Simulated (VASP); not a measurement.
Computed with SCAN meta-GGA, VASP's PBE PAW potentials (set 64) (plane waves; VASP).

Input for VASP

POSCAR:
```
CdSe
1
    0.0000000000     3.0305564690     3.0305564690
    3.0305564690     0.0000000000     3.0305564690
    3.0305564690     3.0305564690     0.0000000000
Cd Se
1 1
Direct
  0.0000000000   0.0000000000   0.0000000000
  0.2500000000   0.2500000000   0.2500000000
```

KPOINTS:
```
Automatic mesh
0
Gamma
8 8 8
0 0 0
```

INCAR:
```
ALGO=Normal
EDIFF=1E-7
ENCUT=520
ISIF=2
ISMEAR=0
LASPH=T
LCHARG=F
LMAXMIX=4
LMIXTAU=T
LREAL=F
LWAVE=F
METAGGA=SCAN
NELM=100
PREC=Accurate
SIGMA=0.05
SYSTEM=CdSe
```

POTCAR, in this order: Cd Se (PBE.64 set). Program: vasp_std.

The run wrote:

File OUTCAR:
```
 ion  position               nearest neighbor table
   1  0.000  0.000  0.000-   2 2.62   2 2.62   2 2.62   2 2.62
   2  0.250  0.250  0.250-   1 2.62   1 2.62   1 2.62   1 2.62
  LATTYP: Found a face centered cubic cell.
 ALAT       =     6.0611129380
 Subroutine PRICEL returns:
 Original cell was already a primitive cell.
 Subroutine GETGRP returns: Found 24 space group operations
The static configuration has the point symmetry T_d .
The dynamic configuration has the point symmetry T_d .
 Subroutine INISYM returns: Found 24 space group operations
 Subroutine IBZKPT returns following result:
 Found     29 irreducible k-points:

 Following reciprocal coordinates:
            Coordinates               Weight
  0.000000  0.000000  0.000000      1.000000
  0.125000  0.000000  0.000000      8.000000
  0.250000  0.000000  0.000000      8.000000
  0.375000  0.000000  0.000000      8.000000
  0.500000  0.000000  0.000000      4.000000
  0.125000  0.125000  0.000000      6.000000
  0.250000  0.125000  0.000000     24.000000
  0.375000  0.125000  0.000000     24.000000
  0.500000  0.125000  0.000000     24.000000
 -0.375000  0.125000  0.000000     24.000000
 -0.250000  0.125000  0.000000     24.000000
 -0.125000  0.125000  0.000000     12.000000
  0.250000  0.250000  0.000000      6.000000
  0.375000  0.250000  0.000000     24.000000
  0.500000  0.250000  0.000000     24.000000
 -0.375000  0.250000  0.000000     24.000000
 -0.250000  0.250000  0.000000     12.000000
  0.375000  0.375000  0.000000      6.000000
  0.500000  0.375000  0.000000     24.000000
 -0.375000  0.375000  0.000000     12.000000
  0.500000  0.500000  0.000000      3.000000
  0.375000  0.250000  0.125000     24.000000
  0.500000  0.250000  0.125000     48.000000
 -0.375000  0.250000  0.125000     24.000000
  0.500000  0.375000  0.125000     24.000000
 -0.375000  0.375000  0.125000     48.000000
 -0.250000  0.375000  0.125000     24.000000
 -0.375000  0.500000  0.125000     12.000000
 -0.250000  0.500000  0.250000      6.000000
   k-points           NKPTS =     29   k-points in BZ     NKDIM =     29   number of bands    NBANDS=     13
   number of dos      NEDOS =    301   number of ions     NIONS =      2
   total plane-waves  NPLWV =  32768
   dimension x,y,z NGX =    32 NGY =   32 NGZ =   32
   dimension x,y,z NGXF=    64 NGYF=   64 NGZF=   64
   ions per type =               1   1
   PREC   = accura    normal or accurate (medium, high low for compatibility)
   ISTART =      0    job   : 0-new  1-cont  2-samecut
   ICHARG =      2    charge: 1-file 2-atom 10-const
   ISPIN  =      1    spin polarized calculation?
   LNONCOLLINEAR =      F non collinear calculations
   LSORBIT =      F    spin-orbit coupling
   INIWAV =      1    electr: 0-lowe 1-rand  2-diag
   ENCUT  =  520.0 eV  38.22 Ry    6.18 a.u.   7.97  7.97  7.97*2*pi/ulx,y,z
   NELM   =    100;   NELMIN=  2; NELMDL= -5     # of ELM steps
   EDIFF  = 0.1E-06   stopping-criterion for ELM
   LREAL  =      F    real-space projection
   NLSPLINE    = F    spline interpolate recip. space projectors
   LMAXMIX     =    4 max onsite mixed and CHGCAR
   VOSKOWN=      0    Vosko Wilk Nusair interpolation
   EDIFFG = 0.1E-05   stopping-criterion for IOM
   NSW    =      0    number of steps for IOM
   NBLOCK =      1;   KBLOCK =      1    inner block; outer block
   IBRION =     -1    ionic relax: 0-MD 1-quasi-New 2-CG
   NFREE  =      0    steps in history (QN), initial steepest desc. (CG)
   ISIF   =      2    stress and relaxation
   ISYM   =      2    0-nonsym 1-usesym 2-fastsym
   TEIN   =    0.0    initial temperature
   TEBEG  =    0.0;   TEEND  =   0.0 temperature during run
   SMASS  =  -3.00    Nose mass-parameter (am)
...
```

File OSZICAR:
```
       N       E                     dE             d eps       ncg     rms          rms(c)
DAV:   1     0.638938436668E+02    0.63894E+02   -0.91223E+03   754   0.127E+03
DAV:   2    -0.519864142778E+02   -0.11588E+03   -0.11068E+03   869   0.300E+02
DAV:   3    -0.568751610212E+02   -0.48887E+01   -0.48775E+01   889   0.639E+01
DAV:   4    -0.569004805268E+02   -0.25320E-01   -0.25314E-01   844   0.458E+00
DAV:   5    -0.569006241500E+02   -0.14362E-03   -0.14362E-03   864   0.313E-01    0.609E+00
DAV:   6    -0.517519285997E+02    0.51487E+01   -0.51785E+00   759   0.388E+01    0.838E+00
DAV:   7    -0.518430623304E+02   -0.91134E-01   -0.52772E-01   754   0.106E+01    0.446E+00
DAV:   8    -0.517642373375E+02    0.78825E-01   -0.21467E-01   754   0.474E+00    0.107E+00
DAV:   9    -0.518671548829E+02   -0.10292E+00   -0.12684E-01   769   0.433E+00    0.505E-01
DAV:  10    -0.518662181102E+02    0.93677E-03   -0.13891E-02   764   0.156E+00    0.204E-01
DAV:  11    -0.518682365228E+02   -0.20184E-02   -0.65697E-03   764   0.113E+00    0.118E-01
DAV:  12    -0.518688199870E+02   -0.58346E-03   -0.35115E-03   754   0.934E-01    0.421E-02
DAV:  13    -0.518692781856E+02   -0.45820E-03   -0.12731E-03   764   0.542E-01    0.443E-02
DAV:  14    -0.518696341759E+02   -0.35599E-03   -0.18463E-04   774   0.177E-01    0.165E-02
DAV:  15    -0.518697310252E+02   -0.96849E-04   -0.19734E-04   764   0.193E-01    0.742E-03
DAV:  16    -0.518697552622E+02   -0.24237E-04   -0.32926E-05   764   0.752E-02    0.374E-03
DAV:  17    -0.518697527941E+02    0.24681E-05   -0.10968E-06   849   0.150E-02    0.301E-03
DAV:  18    -0.518697556112E+02   -0.28171E-05   -0.13440E-06   754   0.173E-02    0.599E-04
DAV:  19    -0.518697540367E+02    0.15744E-05   -0.36797E-07   789   0.873E-03    0.297E-04
DAV:  20    -0.518697539706E+02    0.66106E-07   -0.12794E-08   467   0.145E-03
   1 F= -.51869754E+02 E0= -.51869754E+02  d E =-.543463E-12
```

OUTCAR:
```
------------------------ aborting loop because EDIFF is reached ----------------------------------------
  FORCE on cell =-STRESS in cart. coord.  units (eV):
  Direction    XX          YY          ZZ          XY          YZ          ZX
  --------------------------------------------------------------------------------------
  Total        0.6074923      0.6074923      0.6074923      0.0000000     -0.0000000      0.0000000
  in kB       17.4845407     17.4845407     17.4845407      0.0000000     -0.0000000      0.0000000
  external PRESSURE =      17.4845407 kB  Pullay stress =       0.0000000 kB
  volume of cell :       55.67
      direct lattice vectors                 reciprocal lattice vectors
     0.000000000  3.030556469  3.030556469    -0.164986201  0.164986201  0.164986201
     3.030556469  0.000000000  3.030556469     0.164986201 -0.164986201  0.164986201
     3.030556469  3.030556469  0.000000000     0.164986201  0.164986201 -0.164986201
  FREE ENERGIE OF THE ION-ELECTRON SYSTEM (eV)
  ---------------------------------------------------
  free  energy   TOTEN  =       -51.8697539706 eV

  energy  without entropy=      -51.8697539706  energy(sigma->0) =      -51.86975397
```
(Selected blocks of OUTCAR.)

The compound is CdSe in the zinc blende structure, whereas wurtzite is the usual form. This cell is one point of a volume scan, at 0.97 of the reference volume.
